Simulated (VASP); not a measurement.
Computed with rev-vdW-DF2, VASP's PBE PAW potentials (set 64) (plane waves; VASP 6.6.1).

The input files of a VASP run:

INCAR:
```
IBRION = 2   # conjugate gradients
SYSTEM = Li2Se
PARAM2 = 0.7114
PARAM1 = 0.1234568
NSW = 60
GGA = MK
ZAB_VDW = -1.8867
LMAXMIX = 4   # l cut-off of mixed one-centre charges
SIGMA = 0.05   # width (eV)
LCHARG = .FALSE.
PREC = Accurate
ISMEAR = 0   # Gaussian
ISIF = 3
LUSE_VDW = .TRUE.
LREAL = .FALSE.   # projection in real space or not
LWAVE = .FALSE.
EDIFF = 1E-6
NELM = 100
LASPH = .TRUE.   # aspherical one-centre terms
ALGO = Normal   # blocked Davidson
EDIFFG = -0.02   # ionic stop
AGGAC = 0.0
ENCUT = 520   # plane-wave cut-off (eV)
```

POSCAR:
```
Li2Se
1.0
  0.0000000000   2.9854506505   2.9854506505
  2.9854506505   0.0000000000   2.9854506505
  2.9854506505   2.9854506505   0.0000000000
Li Se
2 1
Direct
  0.2500000000   0.2500000000   0.2500000000
  0.7500000000   0.7500000000   0.7500000000
  0.0000000000   1.0000000000   0.0000000000
```

### KPOINTS
```
Automatic mesh
0
gamma
 6 6 6
```

POTCAR, in this order: Li_sv Se (PBE.64 set). Program: vasp_std.

Output

**OSZICAR**
```
       N       E                     dE             d eps       ncg     rms          rms(c)
DAV:   1     0.392322467304E+02    0.39232E+02   -0.57857E+03   320   0.117E+03
DAV:   2    -0.266647975450E+01   -0.41899E+02   -0.39984E+02   416   0.192E+02
DAV:   3    -0.829591071622E+01   -0.56294E+01   -0.56072E+01   540   0.532E+01
DAV:   4    -0.855567237464E+01   -0.25976E+00   -0.25967E+00   490   0.122E+01
DAV:   5    -0.855881372997E+01   -0.31414E-02   -0.31412E-02   478   0.141E+00    0.269E+00
DAV:   6    -0.835155469721E+01    0.20726E+00   -0.38108E-01   344   0.272E+00    0.163E+00
DAV:   7    -0.833377343625E+01    0.17781E-01   -0.17668E-01   448   0.201E+00    0.731E-01
DAV:   8    -0.833933873779E+01   -0.55653E-02   -0.19829E-02   400   0.108E+00    0.205E-01
DAV:   9    -0.833921794546E+01    0.12079E-03   -0.15446E-03   454   0.229E-01    0.106E-01
DAV:  10    -0.833940280486E+01   -0.18486E-03   -0.30597E-04   354   0.134E-01    0.412E-02
DAV:  11    -0.833940587234E+01   -0.30675E-05   -0.17800E-05   414   0.374E-02    0.184E-02
DAV:  12    -0.833940985267E+01   -0.39803E-05   -0.12623E-05   356   0.236E-02    0.866E-03
DAV:  13    -0.833940892140E+01    0.93127E-06   -0.16492E-06   286   0.100E-02
   1 F= -.83394089E+01 E0= -.83394089E+01  d E =-.833941E+01
       N       E                     dE             d eps       ncg     rms          rms(c)
DAV:   1    -0.833982925312E+01   -0.41940E-03   -0.56774E-03   330   0.544E-01    0.104E-01
DAV:   2    -0.833959542877E+01    0.23382E-03   -0.88930E-04   392   0.228E-01    0.575E-02
DAV:   3    -0.833954496222E+01    0.50467E-04   -0.18225E-04   344   0.804E-02    0.251E-02
DAV:   4    -0.833954219068E+01    0.27715E-05   -0.10026E-05   536   0.243E-02    0.880E-03
DAV:   5    -0.833954170085E+01    0.48983E-06   -0.18226E-06   326   0.133E-02
   2 F= -.83395417E+01 E0= -.83395417E+01  d E =-.132779E-03
```

OUTCAR:
```
------------------------ aborting loop because EDIFF is reached ----------------------------------------
  FORCE on cell =-STRESS in cart. coord.  units (eV):
  Direction    XX          YY          ZZ          XY          YZ          ZX
  --------------------------------------------------------------------------------------
  Total        0.0228127      0.0228127      0.0228127     -0.0000000      0.0000000      0.0000000
  in kB        0.6847142      0.6847142      0.6847142     -0.0000000      0.0000000      0.0000000
  external PRESSURE =       0.6847142 kB  Pullay stress =       0.0000000 kB
  volume of cell :       53.38
      direct lattice vectors                 reciprocal lattice vectors
     0.000000000  2.988475065  2.988475065    -0.167309410  0.167309410  0.167309410
     2.988475065  0.000000000  2.988475065     0.167309410 -0.167309410  0.167309410
     2.988475065  2.988475065 -0.000000000     0.167309410  0.167309410 -0.167309410
 POSITION                                       TOTAL-FORCE (eV/Angst)
 -----------------------------------------------------------------------------------
      1.49424      1.49424      1.49424        -0.000000     -0.000000     -0.000000
      4.48271      4.48271      4.48271         0.000000      0.000000      0.000000
      0.00000      2.98848      2.98848         0.000000      0.000000     -0.000000
 -----------------------------------------------------------------------------------
    total drift:                               -0.000000     -0.000000      0.000000
  FREE ENERGIE OF THE ION-ELECTRON SYSTEM (eV)
  ---------------------------------------------------
  free  energy   TOTEN  =        -8.3395417008 eV

  energy  without entropy=       -8.3395417008  energy(sigma->0) =       -8.33954170

 reached required accuracy - stopping structural energy minimisation
```
(Selected blocks of OUTCAR.)

**CONTCAR**
```
Li2Se
   1.00000000000000
     0.0000000000000000    2.9884750649720382    2.9884750649720382
     2.9884750649720382    0.0000000000000000    2.9884750649720382
     2.9884750649720382    2.9884750649720382   -0.0000000000000000
  Li              Se
     2     1
Direct
     0.2500000000000000    0.2500000000000000    0.2500000000000000
     0.7500000000000000    0.7500000000000000    0.7500000000000000
     1.0000000000000000    0.0000000000000000    0.0000000000000000
```

The compound is Li2Se in the antifluorite structure. This run relaxes it. Symmetry was kept, so distortions that lower it aren't found. The start is the result of an earlier pass.
